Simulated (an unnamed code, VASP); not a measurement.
## BN: VASP beside the unnamed code

One calculation is typed for both programs; each brings its own data sets. How far apart do they land? The cell is taken from a series of runs on this material, whose earlier steps may have relaxed, scaled, displaced or heated it; both programs get it as it stands.

Calculated with the unnamed code; plane waves, with VASP 6.6.1 beside it; HSE06.

## Step 1: The structure

It takes space group I-4m2 (No. 119, tetragonal). The conventional cell has a = 2.524 Å, b = 2.524 Å, c = 3.622 Å, α = 90.00°, β = 90.00°, γ = 90.00°. Nearest to N lie 4 B at 1.55 Å. B has 4 N at 1.55 Å nearest. Farther neighbours and most contacts between anions are not listed.

## Step 2: unnamed code: single point, HSE06

The unnamed code runs on its PAW soft_1 files.

A single point takes one fixed geometry, so differences don't come from the geometry; what else differs is listed under the comparison.

Contents of input.yaml:

```yaml
crystal:
  lattice:
    - [2.52373176, 0.0, 0.0]
    - [0.0, 2.52373176, 0.0]
    - [0.0, 0.0, 3.6216224321]
  atoms:
    - { symbol: "N", position: [0.5, 0.0, 0.75] }
    - { symbol: "N", position: [0.0, 0.5, 0.25] }
    - { symbol: B, position: [0.0, 0.0, 0.0] }
    - { symbol: B, position: [0.5, 0.5, 0.5] }
kpoints:
  mp_grid: { grid: [7, 7, 5] }
scf:
  occupations: { method: fermi_dirac, width: 0.02 }
hamiltonian:
  xc: hse06
  pseudopotentials: { kind: paw, paw: { folder: soft_1 } }
basis:
  ecutwfc: 600
output:
  forces: true
  stress: true
  write_density: true
  write_potential: true
  elf: true
  volumetric_format: npy
```

Run with:

```sh
> dft run input.yaml --threads 8 --pin off --max-ram 18432MiB --backend cpu --events-out ev --progress --plain --runs-dir out
```

Numbers of over 12 decimals in the logs are rounded to 6 here.

What it wrote:

```text
Warning: output.stress: scf.convergence.dr2_threshold = 1e-7 eV (the SCF's general default) is looser than the 4e-10 eV advised for a printed stress (1e-10 eV for each atom of the cell: 4). What an SCF threshold leaves in a stress goes as its square root, and in the free energy as the threshold itself, and one threshold admits the most on a small cell: [figures from the program's tests cut] Set scf.convergence.dr2_threshold to 4e-10 eV or tighter. The threshold is an SCF's pass mark: one that does not reach it within its budget of iterations ends unconverged, or closes short of it on a stop that the run arms, and scf.convergence.dr2_threshold's page says what that costs each kind of run
Warning: output.stress: scf.exx.energy_threshold = 1e-6 eV is looser than the 4e-8 eV advised for a stress under a hybrid functional (1e-8 eV for each atom of the cell: 4). Every SCF of the exchange loop can meet its threshold on dr2 while the loop round them stops early: no threshold on dr2 bounds what that leaves in the stress. Set scf.exx.energy_threshold to 4e-8 eV or tighter. The threshold is the loop's pass mark: a loop that does not reach it within its budget of cycles ends unconverged, and scf.exx.energy_threshold's page has the law
Engine: dft, aarch64-unknown-linux-gnu
Pseudopotentials: kind: paw
Pseudopotential: N, paw, valence charge 5, recommended cutoff 420 eV (normal), soft_1/N.paw
Pseudopotential: B, paw, valence charge 3, recommended cutoff 420 eV (normal), soft_1/B.paw
Functional definition: HSE06
  parameter a = 0.25
  parameter omega = 0.11/bohr
  exchange = pbe_x - a*pbe_x_sr(omega) + a*exact_x_sr(omega)
  correlation = pbe_c
Crystal: 4 atoms, lattice volume = 23.067 Å³
Basis set: ecut = 600 eV, 751 PW (Γ), exchange–correlation on 48×48×60 points (8 copies of the dense FFT grid, shifted against one another)
Bands: 12, of which v1, the nominal top of the filled ones, is band 8 counted from 1 (7 counted from 0)
Symmetry: 16 space group operations
Space group: I-4m2 (ITA 119), of the structure as read, at distance tolerance 2.8e-5 Å
k-points: 30 of 245 (time reversal used)
Non-local potential: N, projectors of the file, l = 0: 2, l = 1: 2, l = 2: 1
Non-local potential: B, projectors of the file, l = 0: 2, l = 1: 2, l = 2: 1
PAW form: soft (Blöchl's): semilocal exchange-correlation on the pseudo side does not see the compensation charge
PAW frozen core: N, regenerated for the run's functional, and the local potential with it (the file was generated under x = pbe(κ = 0.804, μ = 0.219515), c = pbe(β = 0.066725))
PAW frozen core: B, regenerated for the run's functional, and the local potential with it (the file was generated under x = pbe(κ = 0.804, μ = 0.219515), c = pbe(β = 0.066725))
PAW one-centre angular grid: N, 110 points (default); XC on 64 Gauss nodes
PAW one-centre angular grid: B, 110 points (default); XC on 64 Gauss nodes
Initial density: superposition of atomic densities (chi_scale 0.1, normalization cell, long waves kept (reshape's long-wave potential 0.00 eV rms))
Initial wavefunctions: pseudopotential atomic-orbital guess
Functional: x = pbe(κ = 0.804, μ = 0.219515), c = pbe(β = 0.066725), warm-up for x = pbe(κ = 0.804, μ = 0.219515) + 0.25 (exact − pbe) at short range (hse, ω = 0.207870 Å⁻¹), c = pbe(β = 0.066725); HSE06 as pw.x's `hse` composes it (authors' and Libxc's form: `xc: wpbeh`)
SCF iter   1: F=—  HF=-1085.907801 eV  |F-HF|=—  |Δ(HF+E_count)|=         —  Δρ=1.51e-1  dr2=4.19e0  ethr=1.00e-1  ⟨swp⟩=4.0  Hψ=1268  notcnv=0
preconditioner: auto → none  [insulator: Δε(μ)=5.914 eV  Ē_g=18.600 eV  σ=0.020 eV  W_gap=1.00  n_scr=6 (ndim 8)  ℏωp=30.9 eV  f_vac=0.000  D(μ)=0.00/eV (n_scr^D=0)]
SCF iter   2: F=—  HF=-1084.636634 eV  |F-HF|=—  |Δ(HF+E_count)|=    1.27e0  Δρ=6.27e-2  dr2=4.91e-1  ethr=2.62e-2  ⟨swp⟩=3.0  Hψ=924  notcnv=0
SCF iter   3: F=—  HF=-1084.537654 eV  |F-HF|=—  |Δ(HF+E_count)|=   9.90e-2  Δρ=2.33e-2  dr2=7.11e-2  ethr=3.07e-3  ⟨swp⟩=3.1  Hψ=798  notcnv=0  defer=1
iter 4 solved again at ethr=7.86e-6 eV; its pass at ethr=4.44e-4 eV (dr2=1.26e-3 eV) is discarded
SCF iter   4: F=-1084.533562 eV  HF=-1084.534002 eV  |F-HF|=4.41e-4  |Δ(HF+E_count)|=   3.65e-3  Δρ=3.25e-3  dr2=1.40e-3  ethr=7.86e-6  ⟨swp⟩=4.2  Hψ=1793  notcnv=0  defer=15
SCF 1 stopped early in 4 iterations: F = -1084.533562 eV  dr2 = 1.40e-3
  greatest PAW one-centre occupation: 0.791 electrons in one spin orbital (limit 2), on the N atom at site 1 (counted from 0), in its partial waves of l = 0
Initial density: handed on by an earlier stage of this run
Initial wavefunctions: those handed on with the density
Functional: x = pbe(κ = 0.804, μ = 0.219515) + 0.25 (exact − pbe) at short range (hse, ω = 0.207870 Å⁻¹), c = pbe(β = 0.066725); HSE06 as pw.x's `hse` composes it (authors' and Libxc's form: `xc: wpbeh`)
Exchange kernel: α = 0.2500, screened, ω = 0.2079 Å⁻¹, Wigner–Seitz truncation, v(0) = 1041.8889 eV·Å³, q-mesh 7×7×5, nearest image of the exchange supercell L = 17.67 Å, pair-density grid 18×18×24, without the augmentation charges, whose exchange is taken in its separable form by FFT convolution over the k-point mesh (sized by the pseudopotential files, 24×24×30 at the most), smooth part of the exact exchange by density-matrix convolution
Frozen-core exchange: fock
SCF iter   1: F=—  HF=-1084.920861 eV  |F-HF|=—  |Δ(HF+E_count)|=         —  Δρ=1.21e-2  dr2=1.78e-2  ethr=8.76e-5  ⟨swp⟩=4.9  Hψ=1421  notcnv=0
preconditioner: auto → none  [insulator: Δε(μ)=5.917 eV  Ē_g=20.555 eV  σ=0.020 eV  W_gap=1.00  n_scr=6 (ndim 8)  ℏωp=30.9 eV  f_vac=0.000  D(μ)=0.00/eV (n_scr^D=0)]
SCF iter   2: F=—  HF=-1084.914412 eV  |F-HF|=—  |Δ(HF+E_count)|=   6.45e-3  Δρ=5.73e-3  dr2=2.78e-3  ethr=8.76e-5  ⟨swp⟩=2.9  Hψ=772  notcnv=0
SCF iter   3: F=—  HF=-1084.917448 eV  |F-HF|=—  |Δ(HF+E_count)|=   3.04e-3  Δρ=7.53e-4  dr2=6.29e-5  ethr=1.59e-5  ⟨swp⟩=3.5  Hψ=846  notcnv=0  defer=6
SCF iter   4: F=-1084.917428 eV  HF=-1084.917429 eV  |F-HF|=7.58e-7  |Δ(HF+E_count)|=   1.96e-5  Δρ=9.01e-5  dr2=3.16e-6  ethr=3.26e-7  ⟨swp⟩=3.0  Hψ=786  notcnv=0
SCF 2 stopped early in 4 iterations: F = -1084.917428 eV  dr2 = 3.16e-6
  greatest PAW one-centre occupation: 0.794 electrons in one spin orbital (limit 2), on the N atom at site 1 (counted from 0), in its partial waves of l = 0
hybrid outer 1: dexx = +4.187e-3 eV, tail = 1.17e-5 eV
Exchange kernel: α = 0.2500, screened, ω = 0.2079 Å⁻¹, Wigner–Seitz truncation, v(0) = 1041.8889 eV·Å³, q-mesh 7×7×5, nearest image of the exchange supercell L = 17.67 Å, pair-density grid 18×18×24, without the augmentation charges, whose exchange is taken in its separable form by FFT convolution over the k-point mesh (sized by the pseudopotential files, 24×24×30 at the most), smooth part of the exact exchange by density-matrix convolution
Frozen-core exchange: fock
SCF iter   1: F=—  HF=-1084.917397 eV  |F-HF|=—  |Δ(HF+E_count)|=         —  Δρ=5.08e-5  dr2=3.09e-7  ethr=3.65e-7  ⟨swp⟩=4.8  Hψ=964  notcnv=0
preconditioner: auto → none  [insulator: Δε(μ)=5.944 eV  Ē_g=20.545 eV  σ=0.020 eV  W_gap=1.00  n_scr=6 (ndim 8)  ℏωp=30.9 eV  f_vac=0.000  D(μ)=0.00/eV (n_scr^D=0)]
SCF iter   2: F=—  HF=-1084.917397 eV  |F-HF|=—  |Δ(HF+E_count)|=   3.20e-8  Δρ=2.02e-5  dr2=6.49e-8  ethr=1.64e-9  ⟨swp⟩=3.3  Hψ=814  notcnv=0
SCF iter   3: F=-1084.917397 eV  HF=-1084.917397 eV  |F-HF|=5.17e-9  |Δ(HF+E_count)|=   2.24e-7  Δρ=8.98e-6  dr2=1.06e-8  ethr=2.65e-10  ⟨swp⟩=3.8  Hψ=970  notcnv=0  defer=6
SCF 3 converged in 3 iterations: F = -1084.917397 eV  dr2 = 1.06e-8
  Residual-converged pass: ⟨swp⟩=3.0  Hψ=748  notcnv=0  max |occ|·‖R‖ = 2.4e-6 eV (tolerance 2.4e-6 eV)  dr2=1.05e-8  dr2_onsite=6.66e-11  max |Δocc| = 0.0e0
hybrid outer 2: dexx = +2.737e-7 eV, tail = 2.21e-8 eV, Δε = 1.04e-3 eV (about 5.77e-5 eV left of the loop's levels)
hybrid SCF converged: 2 outer / 7 inner (+4 warm-up), last move |dexx| = 2.74e-7 eV, tail = 2.21e-8 eV
Stability not checked: this state was not tested for a lower state beside it, because the functional holds exact exchange (a hybrid, or Hartree-Fock), whose exchange loop this test does not read (fock_operator; see scf.lower_state_search)
Free energy (F): -1084.917397 eV
Frozen-core exchange: fock
Harris-Foulkes:  -1084.917397 eV  (|F-HF|=5.17e-9)
Internal energy: -1084.917397 eV  (E = F + TS)
E sigma→0 (E₀):  -1084.917397 eV
Fermi energy:    13.707361 eV
--- Per-component energies (eV) ---
  E_band       = 31.470266
  E_kinetic    = 370.004587
  E_local      = -310.995158  (includes V_loc(G=0)·N_el)
  E_nonlocal   = 82.854507
  E_hartree    = 96.774353
  E_xc         = -151.516301
  E_vxc        = -185.576266  (∫ρ·V_xc dr)
  E_exx        = -39.348706  (= α·E_x^exact, valence–valence)
  E_paw        = -410.139247  (= ΣΔE_a)
  E_vpaw       = -39.667841  (= ΣTr[D̂ρ^β])
  E_aug_tail   = 0.000047  (compensation charges beyond the density's cutoff)
  E_ewald      = -722.482069
  E_core_change = -0.069406  (= ΣΔE_core)
  E_smearing   = -0.000000  (= −TS)
  E_closure    = -0.000002  (closes the sum)
  Σ components = -1084.917397   (vs F -1084.917397, Δ=0.00e0)
--- Forces (eV/Å), atoms counted from 1 ---
  atom   1  N      0.00000000     0.00000000    -0.00000000
  atom   2  N      0.00000000     0.00000000    -0.00000000
  atom   3  B     -0.00000000     0.00000000    -0.00000000
  atom   4  B     -0.00000000     0.00000000    -0.00000000
  max |Σ_I F_I| component: 2.26e-16 eV/Å
--- Stress (GPa, compression-positive) ---
        6.450565       0.000000      -0.000000
        0.000000       6.450565       0.000000
       -0.000000       0.000000      -3.438323
  P = ⅓ Tr σ = 3.1543 GPa (31.543 kbar)
--- Band table (eV; the first three rows and the last of 30) ---
  k-point 0: bands = ["-11.6951", "-5.6558", "0.6116", "5.3928", "5.3928", "10.5847", "10.7376", "10.7376", "16.6817", "21.3399"]
  k-point 1: bands = ["-11.3465", "-6.7882", "2.0356", "5.7415", "5.7415", "9.6734", "9.9212", "9.9212", "17.1977", "20.9319"]
  k-point 2: bands = ["-10.3220", "-8.7083", "4.7503", "6.7510", "6.7510", "7.4856", "8.2771", "8.2771", "18.4897", "19.8787"]
  k-point 29: bands = ["-5.5902", "-5.3404", "1.7605", "1.9212", "2.3795", "3.4722", "4.6535", "5.1646", "20.6559", "21.1756"]
  guard bands above this table: 2 of the run's 12 bands. The solve was not asked for them (output.publish_guard_bands: true or output.eigenvalues: true publishes all)
```

Together with a second run for the bands (not shown), it took 2.4 min on 8 threads of Arm Neoverse V1, shared host.

In the SCF lines HF is the Harris–Foulkes energy and dr2 the Hartree energy of the density residual, in eV; the loop may stop once dr2 is under the threshold and the program's other checks hold. Hψ counts applications of the Hamiltonian.

The run ends at a pressure of 3.15 GPa.

[end of part 1 of 2]

[Lines on the potential files, build, host, timing and source positions are cut from VASP's logs without a mark.]

[Logs are printed without paths, hosts, clocks, repeated set-up lines and the standing remarks that a program may print on its own settings, such as how far it seeks lower states.]

[Hosts, paths, dates, database ids (printed as entryN), source tags and the programs' standing remarks are cut or masked in the printed files.]

[VASP runs that did not converge can be left out without a line of their own.]
